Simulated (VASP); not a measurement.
Method: PBEsol GGA, VASP's PBE PAW potentials (set 64) (plane waves; VASP 6.6.1).

VASP ran on this input.

### INCAR
```
ALGO = Normal
EDIFF = 1E-6
ENCUT = 300
GGA = PS
ISIF = 2
ISMEAR = 0
ISPIN = 2
LASPH = .True.
LCHARG = .False.
LMAXMIX = 6
LORBIT = 11
LREAL = .False.
LWAVE = .False.
MAGMOM = 0.0 0.0 0.0 2.0 2.0 0.0 0.0
NELM = 100
PREC = Accurate
SIGMA = 0.1
SYSTEM = Tm2Al3Si2
```

POSCAR:
```
Tm2Al3Si2
1.0
  5.0047000000  -1.9966000000   0.0000000000
  5.0047000000   1.9966000000   0.0000000000
 -1.1849640000   0.0000000000   6.4197550000
Al Tm Si
3 2 2
direct
  0.0000000000   0.0000000000   0.0000000000
  0.3051000000   0.3051000000   0.1331000000
  0.6949000000   0.6949000000   0.8669000000
  0.6193300000   0.6193300000   0.3231300000
  0.3806700000   0.3806700000   0.6768700000
  0.0943000000   0.0943000000   0.6387000000
  0.9057000000   0.9057000000   0.3613000000
```

**KPOINTS**
```
Automatic mesh
0
Gamma
4 4 3
0 0 0
```

POTCAR, in this order: Al Tm Si (PBE.64 set). Program: vasp_std.

Task: Estimate the energy per atom (σ→0), cell moment, largest force, band gap (on the k-mesh).

Result: 
energy per atom (σ→0): -5130 meV/atom
cell moment: 2.72 μB
band gap (on the k-mesh): none (metal, semimetal or under 0.01 eV)
largest force: 0.304 eV/Å

**OSZICAR**
```
...
DAV:  64    -0.359749685870E+02    0.34702E-05   -0.23177E-05  3076   0.127E-01    0.746E-02
DAV:  65    -0.359749572409E+02    0.11346E-04   -0.40767E-05  2758   0.166E-01    0.563E-02
DAV:  66    -0.359749599795E+02   -0.27386E-05   -0.27401E-05  2695   0.972E-02    0.403E-02
DAV:  67    -0.359749638899E+02   -0.39104E-05   -0.28456E-05  1839   0.104E-01    0.304E-02
DAV:  68    -0.359749689847E+02   -0.50948E-05   -0.17716E-05  2473   0.752E-02    0.275E-02
DAV:  69    -0.359749705818E+02   -0.15971E-05   -0.53428E-06  2106   0.288E-02    0.252E-02
DAV:  70    -0.359749711594E+02   -0.57760E-06   -0.20288E-06  1652   0.187E-02
   1 F= -.35974971E+02 E0= -.35911278E+02  d E =-.127386E+00  mag=     2.7216
```

The structure comes from a measured Tm2Al3Si2 entry of the Crystallography Open Database, whose conditions weren't checked. The cell was not relaxed at this level. The Tm 4f electrons are in the valence, with no Hubbard U and no spin–orbit coupling. Plain PBEsol leaves these localised states partly filled at the Fermi level, so the moment and energy are this level's, not a reliable picture of the material. Only parallel Tm moments were tried. The k-mesh is coarse (spacing up to 0.42 per Å, 2π included), so the numbers may not be converged in it.
